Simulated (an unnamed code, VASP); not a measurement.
## Ta2C in VASP and in the unnamed code

The input INCAR:

```
SYSTEM = Ta2C
PREC     = Accurate       ! precision mode
ENCUT    = 520            ! plane-wave cutoff, eV
EDIFF    = 1E-7           ! SCF threshold, eV
ISMEAR   = -1             ! smearing method
SIGMA    = 0.05           ! smearing width, eV
LREAL    = .False.        ! projectors in reciprocal space
LASPH    = .True.         ! aspherical terms in the spheres
NELM     = 60             ! most SCF steps
ALGO     = Normal         ! electronic algorithm
ISIF     = 2              ! what is computed and relaxed
LWAVE    = .False.        ! write WAVECAR
LCHARG   = .False.        ! write CHGCAR
GGA      = PS             ! functional
NBANDS   = 20             ! bands
```

File KPOINTS:

```
Automatic mesh
0
Gamma
  10 10 6
  0 0 0
```

Contents of POSCAR:

```
Ta2C
1.0
    3.1668154652      0.0000000000      0.0000000000
   -1.5834077326      2.7425426419      0.0000000000
    0.0000000000      0.0000000000      5.0434128648
Ta C
2 1
Direct
    0.6666666667      0.3333333333      0.7479900000
    0.3333333333      0.6666666667      0.2520100000
    0.0000000000      0.0000000000      0.0000000000
```

File input.yaml:

```yaml
crystal:
  lattice:
    - [3.1668154652, 0.0, 0.0]
    - [-1.5834077326, 2.7425426419, 0.0]
    - [0.0, 0.0, 5.0434128648]
  atoms:
    - { symbol: Ta, position: [0.6666666667, 0.3333333333, 0.74799] }
    - { symbol: Ta, position: [0.3333333333, 0.6666666667, 0.25201] }
    - { symbol: C, position: [0.0, 0.0, 0.0] }
hamiltonian:
  xc: pbesol
  pseudopotentials: { kind: paw }
kpoints:
  mp_grid: { grid: [10, 10, 6] }
scf:
  occupations: { method: fermi_dirac, width: 0.05 }
output:
  forces: true
  stress: true
  eigenvalues: true
  write_density: true
  write_potential: true
  elf: true
  volumetric_format: npy
```

Change from the starting cell: volume scaled by 1.06.

Alike in both runs: task single point; functional PBEsol; k mesh 10 × 10 × 6; occupations fermi-dirac, width 0.05 eV; no spin polarisation.

|  | VASP | unnamed code |
| --- | --- | --- |
| version | VASP 6.6.1 | unnamed code |
| potentials or method | VASP PAW PBE potentials, release 64 (Ta_pv, C) | unnamed-code PAW |
| plane-wave cutoff (eV) | 520 | 420 |
| valence electrons in the cell | 26 | 30 |

```csv
,VASP,unnamed code,unnamed code less VASP
gap on the k mesh at the Fermi level (eV),none,none,-
pressure (GPa),-17.1,-17.4,-0.36
largest component of the traceless stress (GPa),0.87,0.85,-0.019
rms of the force components (eV/Å),0.202,0.219,+0.0170
```

Atom by atom the forces differ by 0.017 eV/Å (rms over components). A gap of «none» marks a metal or a gap that the smearing closes. The two sets of potentials don't hold the same shells in valence.

Caveats: the PAW data sets were made with another functional, which shifts forces and pressure a little (VASP); the PAW data sets come from PBE, with cores solved anew for the run's functional, which leaves a small shift of forces and pressure (unnamed code). Spin-orbit coupling is left out, which matters for the levels of Ta.

Run times:

|  | VASP | unnamed code |
| --- | --- | --- |
| wall time | not given | 10 s |
| run on | 1 core | 1 thread |
| processor | Intel Xeon 6975P-C (Granite Rapids) | Intel Xeon at 2.3 GHz |
| launch command | `mpirun -np 1 vasp_std > vasp.out` | `dft run input.yaml --threads 1 --pin off --max-ram 3584MiB --backend cpu --events-out ev --progress --plain --runs-dir out` |

Each run was timed once on a shared host, so it is rough. A time includes anything else that the run computed. The unnamed code was a development build.
